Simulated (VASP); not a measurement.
Output of a VASP run:

OSZICAR:
```
       N       E                     dE             d eps       ncg     rms          rms(c)
DAV:   1     0.386352148497E+02    0.38635E+02   -0.62406E+03   920   0.129E+03
DAV:   2    -0.565453778840E+01   -0.44290E+02   -0.42608E+02  1126   0.197E+02
DAV:   3    -0.115636822403E+02   -0.59091E+01   -0.58902E+01  1632   0.548E+01
DAV:   4    -0.117623566784E+02   -0.19867E+00   -0.19855E+00  1330   0.121E+01
DAV:   5    -0.117657593862E+02   -0.34027E-02   -0.34023E-02  1448   0.142E+00    0.277E+00
DAV:   6    -0.115800804715E+02    0.18568E+00   -0.30962E-01  1010   0.244E+00    0.170E+00
DAV:   7    -0.115548927269E+02    0.25188E-01   -0.15133E-01  1312   0.187E+00    0.684E-01
DAV:   8    -0.115579251950E+02   -0.30325E-02   -0.17537E-02  1220   0.992E-01    0.190E-01
DAV:   9    -0.115578763991E+02    0.48796E-04   -0.11923E-03  1288   0.189E-01    0.963E-02
DAV:  10    -0.115580285621E+02   -0.15216E-03   -0.23691E-04  1034   0.113E-01    0.348E-02
DAV:  11    -0.115580293318E+02   -0.76966E-06   -0.14293E-05  1222   0.337E-02    0.122E-02
DAV:  12    -0.115580313181E+02   -0.19863E-05   -0.32803E-06  1036   0.135E-02    0.394E-03
DAV:  13    -0.115580310981E+02    0.21993E-06   -0.31059E-07  1294   0.515E-03    0.110E-03
DAV:  14    -0.115580310219E+02    0.76271E-07   -0.18372E-08   594   0.147E-03
   1 F= -.11558031E+02 E0= -.11558031E+02  d E =-.931896E-27
```

OUTCAR:
```
------------------------ aborting loop because EDIFF is reached ----------------------------------------
  FORCE on cell =-STRESS in cart. coord.  units (eV):
  Direction    XX          YY          ZZ          XY          YZ          ZX
  --------------------------------------------------------------------------------------
  Total       -0.0678087     -0.0678087     -0.0689450     -0.2093443      0.0000000      0.0000000
  in kB       -2.0549692     -2.0549692     -2.0894060     -6.3442655      0.0000000      0.0000000
  external PRESSURE =      -2.0664481 kB  Pullay stress =       0.0000000 kB
  volume of cell :       52.87
      direct lattice vectors                 reciprocal lattice vectors
     0.029789826  2.978982601  2.978982601    -0.169537917  0.169537917  0.167842538
     2.978982601  0.029789826  2.978982601     0.169537917 -0.169537917  0.167842538
     3.008772427  3.008772427  0.000000000     0.166180731  0.166180731 -0.167842538
 POSITION                                       TOTAL-FORCE (eV/Angst)
 -----------------------------------------------------------------------------------
      1.50439      1.50439      1.48949        -0.000000     -0.000000     -0.027260
      4.51316      4.51316      4.46847         0.000000      0.000000      0.027260
      0.00000      0.00000      0.00000        -0.000000      0.000000      0.000000
 -----------------------------------------------------------------------------------
    total drift:                                0.000000      0.000000      0.000000
  FREE ENERGIE OF THE ION-ELECTRON SYSTEM (eV)
  ---------------------------------------------------
  free  energy   TOTEN  =       -11.5580310219 eV

  energy  without entropy=      -11.5580310219  energy(sigma->0) =      -11.55803102
```
(Selected blocks of OUTCAR.)

### POSCAR
```
Li2Se
1
    0.0297898260     2.9789826007     2.9789826007
    2.9789826007     0.0297898260     2.9789826007
    3.0087724267     3.0087724267     0.0000000000
Li Se
2 1
Direct
  0.2500000000   0.2500000000   0.2500000000
  0.7500000000   0.7500000000   0.7500000000
  1.0000000000   0.0000000000   1.0000000000
```

Reconstruct the remaining input files.

This is not unique; one that fits is the input of the run itself, PBEsol GGA, plane waves, VASP's PBE PAW potentials (set 64).

KPOINTS:
```
Automatic mesh
0
Gamma
6 6 6
0 0 0
```

### INCAR
```
! general
SYSTEM =Li2Se
PREC   =Accurate
ENCUT  =600
LREAL  =.FALSE.
LASPH  =.TRUE.

! electronic loop
EDIFF  =1E-7
NELM   =100
ALGO   =Normal
LMAXMIX=4

! smearing
ISMEAR =0
SIGMA  =0.05

! functional
GGA    =PS

! ions
ISIF   =2

! output
LWAVE  =.FALSE.
LCHARG =.FALSE.
```

POTCAR, in this order: Li_sv Se (PBE.64 set). Program: vasp_std.

The compound is Li2Se in the antifluorite structure. This cell was strained or had an atom moved on purpose.
